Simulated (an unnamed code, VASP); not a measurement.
**Sb2Au3 in VASP and in the unnamed code**

File INCAR:

```
SYSTEM = Sb2Au3
PREC = Accurate
ENCUT = 600
EDIFF = 1E-6
ISMEAR = 0
SIGMA = 0.1
LREAL = .FALSE.
LASPH = .TRUE.
NELM = 80
ALGO = Fast
ISIF = 3
LWAVE = .FALSE.
LCHARG = .FALSE.
GGA = PE
IBRION = 2
NSW = 90
EDIFFG = -0.04
```

KPOINTS

```
regular mesh
0
G
  3 3 3
  0 0 0
```

Contents of POSCAR:

```
Sb2Au3
1.0
    3.8768152400      2.2382803200      3.0885642000
   -3.8768152400      2.2382803200      3.0885642000
    0.0000000000     -4.4765606500      3.0885642000
Sb Au
2 3
Direct
    0.8187567600      0.8187567600      0.8187567600
    0.1812432400      0.1812432400      0.1812432400
    0.0000000000      0.5000000000      0.0000000000
    0.0000000000      0.0000000000      0.5000000000
    0.5000000000      0.0000000000      0.0000000000
```

Input for the unnamed code:

```yaml
crystal:
  lattice:
    - [3.87681524, 2.23828032, 3.0885642]
    - [-3.87681524, 2.23828032, 3.0885642]
    - [0.0, -4.47656065, 3.0885642]
  atoms:
    - { symbol: Sb, position: [0.81875676, 0.81875676, 0.81875676] }
    - { symbol: Sb, position: [0.18124324, 0.18124324, 0.18124324] }
    - { symbol: Au, position: [0.0, 0.5, 0.0] }
    - { symbol: Au, position: [0.0, 0.0, 0.5] }
    - { symbol: Au, position: [0.5, 0.0, 0.0] }
basis:
  ecutwfc: 420
kpoints:
  mp_grid: { grid: [3, 3, 3] }
hamiltonian:
  xc: pbe
scf:
  occupations: { method: gaussian, width: 0.1 }
  lower_state_search: "off"
output:
  forces: true
  stress: true
  eigenvalues: true
relax:
  adjacent_minimum: "off"
  f_tol: 0.04
  max_steps: 70
  cell: { stress_tol: 0.4 }
```

Change from the starting cell: species swapped into the Br2Cl3 type (R-3m, No. 166).

Alike in both runs: task relaxation of cell and atoms; functional PBE; k mesh 3 × 3 × 3; occupations gaussian, width 0.1 eV; no spin polarisation.

|  | VASP | unnamed code |
| --- | --- | --- |
| version | VASP 6.6.1 | unnamed code |
| potentials or method | VASP PAW PBE potentials, release 64 (Sb, Au) | scalar-relativistic, plane waves, PAW |
| plane-wave cutoff (eV) | 600 | 420 |
| valence electrons in the cell | 43 | 87 |

The unnamed code gave:

```
gap on the k mesh at the Fermi level, each at its own relaxed structure (eV) : none
relaxed volume (Å³/atom)                                                     : 28.24
relaxed cell length with the largest relative difference (Å)                 : 5.479
energy change over the relaxation (meV/atom)                                 : -1397
```

Problem. Which values does VASP return?

Solution. gap on the k mesh at the Fermi level, each at its own relaxed structure (eV): none; relaxed volume (Å³/atom): 39.25; relaxed cell length with the largest relative difference (Å): 5.910; energy change over the relaxation (meV/atom): -1200.

A gap of «none» marks a metal or a gap that the smearing closes. One of these differences is far larger than is usual between the two programs; its cause wasn't traced. The two sets of potentials don't hold the same shells in valence.

Caveats: the k mesh is coarse (spacing up to 0.39 Å⁻¹), so the values aren't converged; the volume moved by over 15 % (VASP). The runs have no spin-orbit coupling, so splittings on Au, Sb are missing.

How long it took:

- unnamed code: 54 s of wall time on 1 thread of an AMD EPYC 7B13 (Zen 3), started by `dft run input.yaml --threads 1 --pin off --max-ram 2560MiB --backend cpu --events-out ev --progress --plain --runs-dir out`.

Each run was timed once on a host shared with other jobs, which can slow it. The unnamed code's time covers its whole relaxation, of 16 steps. The unnamed code was a development build. These times show the scale of the cost.
